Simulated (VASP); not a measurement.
# MnB (Pm-3m) in VASP: further runs, part 2 of 2

VASP 6.6.1. Earlier steps stand in the parts before.

## Step 3: Single point, PBE+U, collinear spin, ferromagnetic start

INCAR reads:

```
SYSTEM = MnB
PREC = Accurate
ENCUT = 500
EDIFF = 1E-6
ISMEAR = -1
SIGMA = 0.1
LREAL = .FALSE.
LASPH = .TRUE.
NELM = 200
ALGO = Normal
ISIF = 2
LWAVE = .FALSE.
LCHARG = .FALSE.
ISPIN = 2
MAGMOM = 2.5 0
LORBIT = 11
LMAXMIX = 4
LDAU = .TRUE.
LDAUTYPE = 2
LDAUL = 2 -1
LDAUU = 4 0
LDAUJ = 0 0
LDAUPRINT = 1
GGA = PE
NBANDS = 19
GGA_COMPAT = .FALSE.
```

KPOINTS reads:

```
Automatic mesh
0
G
  2 2 2
  0 0 0
```

POSCAR reads:

```
MnB
1.0
    2.7479000000      0.0000000000      0.0000000000
    0.0000000000      2.7479000000      0.0000000000
    0.0000000000      0.0000000000      2.7479000000
Mn B
1 1
Direct
    0.0000000000      0.0000000000      0.0000000000
    0.5000000000      0.5000000000      0.5000000000
```

Potentials or basis: VASP PAW PBE potentials, release 64 (Mn_pv, B).

On the command line:

```console
$ cat potpaw_PBE.64/Mn_pv/POTCAR potpaw_PBE.64/B/POTCAR > POTCAR
$ mpirun -np 1 vasp_std > vasp.out
```

OUTCAR:

```text
SYSTEM = MnB
   PREC = Accurate
   ENCUT = 500
   EDIFF = 1E-6
   ISMEAR = -1
   LREAL = .FALSE.
   LASPH = .TRUE.
   NELM = 200
   ISIF = 2
   ISPIN = 2
   LORBIT = 11
   GGA = PE

 ion  position               nearest neighbor table
   1  0.000  0.000  0.000-   2 2.38   2 2.38   2 2.38   2 2.38   2 2.38   2 2.38   2 2.38   2 2.38

   2  0.500  0.500  0.500-   1 2.38   1 2.38   1 2.38   1 2.38   1 2.38   1 2.38   1 2.38   1 2.38

  LATTYP: Found a simple cubic cell.
 ALAT       =     2.7479000000

  Lattice vectors:

 A1 = (   2.7479000000,   0.0000000000,   0.0000000000)
 A2 = (   0.0000000000,   2.7479000000,   0.0000000000)
 A3 = (   0.0000000000,   0.0000000000,   2.7479000000)

Analysis of symmetry for initial positions (statically):
=====================================================================
 Subroutine PRICEL returns:
 Original cell was already a primitive cell.

 Routine SETGRP: Setting up the symmetry group for a
 simple cubic supercell.

 Subroutine GETGRP returns: Found 48 space group operations
 (whereof 48 operations were pure point group operations)
 out of a pool of 48 trial point group operations.

The static configuration has the point symmetry O_h .

Analysis of symmetry for dynamics (positions and initial velocities):
=====================================================================
 Subroutine PRICEL returns:
 Original cell was already a primitive cell.

 Routine SETGRP: Setting up the symmetry group for a
 simple cubic supercell.

 Subroutine GETGRP returns: Found 48 space group operations
 (whereof 48 operations were pure point group operations)
 out of a pool of 48 trial point group operations.

The dynamic configuration has the point symmetry O_h .

Analysis of structural, dynamic, and magnetic symmetry:
=====================================================================
 Subroutine PRICEL returns:
 Original cell was already a primitive cell.

[... 165 lines left out ...]
  ---------------------------------------------------
  free energy    TOTEN  =       -12.74168833 eV

  energy without entropy =      -12.71671522  energy(sigma->0) =      -12.72920178

 E-fermi :   8.3199     XC(G=0): -12.4356

 val. band max:        7.6875788307   @ k =   0.5000   0.5000   0.0000
 cond. band min:       8.3887855816   @ k =   0.5000   0.0000   0.0000
 fundamental gap:      0.7012067509
 Fermi energy:         8.3198593409

 spin component 1

 k-point     1 :       0.0000    0.0000    0.0000
  band No.  band energies     occupation
      1     -41.4674      1.00000
      2     -41.4674      1.00000
      3     -41.4674      1.00000
      4      -3.7170      1.00000
      5       2.9047      1.00000
      6       2.9047      1.00000
[... 64 lines left out ...]
      5       1.7841      1.00000
      6       1.7841      1.00000
[... 11 lines left out ...]
     18      35.0509      0.00000
     19      35.0509      0.00000
 Fermi energy:         8.3198593409

 spin component 2

 k-point     1 :       0.0000    0.0000    0.0000
  band No.  band energies     occupation
      1     -37.6175      1.00000
      2     -37.6175      1.00000
      3     -37.6175      1.00000
      4      -3.5503      1.00000
      5       7.5907      0.99932
      6       7.5907      0.99932
[... 65 lines left out ...]
      6       4.5506      1.00000
[... 11 lines left out ...]
     18      35.8295      0.00000
     19      35.8295      0.00000

------------------------ aborting loop because EDIFF is reached ----------------------------------------

  FORCE on cell =-STRESS in cart. coord.  units (eV):
  Direction    XX          YY          ZZ          XY          YZ          ZX
  --------------------------------------------------------------------------------------
  -------------------------------------------------------------------------------------
  Total       -0.3659591     -0.3659591     -0.3659591      0.0000000     -0.0000000      0.0000000
  in kB      -28.2579304    -28.2579304    -28.2579304      0.0000000     -0.0000000      0.0000000
  external PRESSURE =     -28.2579304 kB  Pullay stress =       0.0000000 kB

 VOLUME and BASIS-vectors are now :
 -----------------------------------------------------------------------------
  energy-cutoff  :      500.00
  volume of cell :       20.75
      direct lattice vectors                 reciprocal lattice vectors
     2.747900000  0.000000000  0.000000000     0.363914262  0.000000000  0.000000000
     0.000000000  2.747900000  0.000000000     0.000000000  0.363914262  0.000000000
     0.000000000  0.000000000  2.747900000     0.000000000  0.000000000  0.363914262

 POSITION                                       TOTAL-FORCE (eV/Angst)
 -----------------------------------------------------------------------------------
      0.00000      0.00000      0.00000         0.000000      0.000000      0.000000
      1.37395      1.37395      1.37395         0.000000      0.000000      0.000000
 -----------------------------------------------------------------------------------
    total drift:                               -0.000000      0.000000     -0.000000

  FREE ENERGIE OF THE ION-ELECTRON SYSTEM (eV)
  ---------------------------------------------------
  free  energy   TOTEN  =       -12.7416883336 eV

  energy  without entropy=      -12.7167152211  energy(sigma->0) =      -12.72920178

 total charge

# of ion       s       p       d       tot
------------------------------------------
    1        0.308   6.302   5.061  11.672
    2        0.773   0.847   0.000   1.620
--------------------------------------------------
tot          1.081   7.149   5.061  13.292

 magnetization (x)

# of ion       s       p       d       tot
------------------------------------------
    1       -0.015   0.027   3.572   3.585
    2       -0.067  -0.021   0.000  -0.088
--------------------------------------------------
tot         -0.082   0.006   3.572   3.497
```

OSZICAR:

```text
N       E                     dE             d eps       ncg     rms          rms(c)
DAV:   1     0.116912347264E+03    0.11691E+03   -0.83818E+03   304   0.921E+02
DAV:   2    -0.990159341424E+01   -0.12681E+03   -0.11932E+03   327   0.266E+02
[... 11 lines left out ...]
DAV:  14    -0.127405449797E+02   -0.13098E-02   -0.21878E-04   330   0.144E-01    0.293E-01
DAV:  15    -0.127416144830E+02   -0.10695E-02   -0.13182E-04   356   0.122E-01    0.117E-01
DAV:  16    -0.127416315790E+02   -0.17096E-04   -0.46956E-05   345   0.562E-02    0.105E-01
DAV:  17    -0.127416299146E+02    0.16644E-05   -0.67427E-06   354   0.204E-02    0.853E-02
DAV:  18    -0.127416874231E+02   -0.57508E-04   -0.73433E-06   342   0.308E-02    0.158E-02
DAV:  19    -0.127416883336E+02   -0.91051E-06   -0.22380E-06   318   0.112E-02
   1 F= -.12741688E+02 E0= -.12729202E+02  d E =-.249731E-01  mag=     3.4990
```

It took 4.7 s on 1 thread of AMD EPYC 9R45 (Zen 5), shared host; peak memory 0.1 GiB.

What came out:

| Item | Value |
| --- | --- |
| Free energy | -12.7417 eV |
| Pressure | -2.8 GPa |
| Net moment | 3.50 μB per cell |
| Site moments | Mn +3.58; B -0.09 μB |
| Valence electrons inside the program's atomic spheres | Mn 11.67; B 1.62 |

Levels at points of the mesh, in eV from the Fermi level:
Spin up:
```tsv
k point	band 5	band 6	band 7	band 8	band 9	band 10	band 11	band 12	band 13	band 14
(0.00, 0.00, 0.00)	-5.42	-5.42	-2.82	-2.82	-2.82	2.64	2.64	2.64	11.58	12.12
(0.50, 0.00, 0.00)	-7.66	-5.02	-4.10	-4.10	-2.73	-1.61	5.77	5.77	12.29	12.81
(0.50, 0.50, 0.00)	-4.86	-3.72	-3.72	-3.52	-3.52	-2.40	0.81	4.38	5.21	14.85
(0.50, 0.50, 0.50)	-6.54	-6.54	-2.36	-2.36	-1.47	3.04	3.04	3.04	4.99	4.99
```
Spin down:
| k point | band 3 | band 4 | band 5 | band 6 | band 7 | band 8 | band 9 | band 10 |
| --- | --- | --- | --- | --- | --- | --- | --- | --- |
| (0.00, 0.00, 0.00) | -45.94 | -11.87 | -0.73 | -0.73 | 2.66 | 2.66 | 2.66 | 3.85 |
| (0.50, 0.00, 0.00) | -45.92 | -8.21 | -6.73 | 0.07 | 0.75 | 0.75 | 3.75 | 4.01 |
| (0.50, 0.50, 0.00) | -45.91 | -6.35 | -3.63 | -3.63 | -0.63 | 2.75 | 2.75 | 3.67 |
| (0.50, 0.50, 0.50) | -46.07 | -3.77 | -3.77 | -3.77 | -1.71 | 3.73 | 3.73 | 5.64 |

Eigenvalues of the final occupation matrices:
| site | spin | trace | eigenvalues |
| --- | --- | --- | --- |
| site 1 d | 1 | 4.33 | 0.83 0.83 0.83 0.93 0.93 |
| site 1 d | 2 | 0.75 | 0.07 0.07 0.07 0.28 0.28 |

Caveat: the k points lie up to 1.14 Å⁻¹ apart; a cell with one magnetic atom can't hold antiferromagnetic order, which such compounds often take; the U is typed as a test and isn't derived for this compound. The state reached can hang on the start; a lower one may exist.
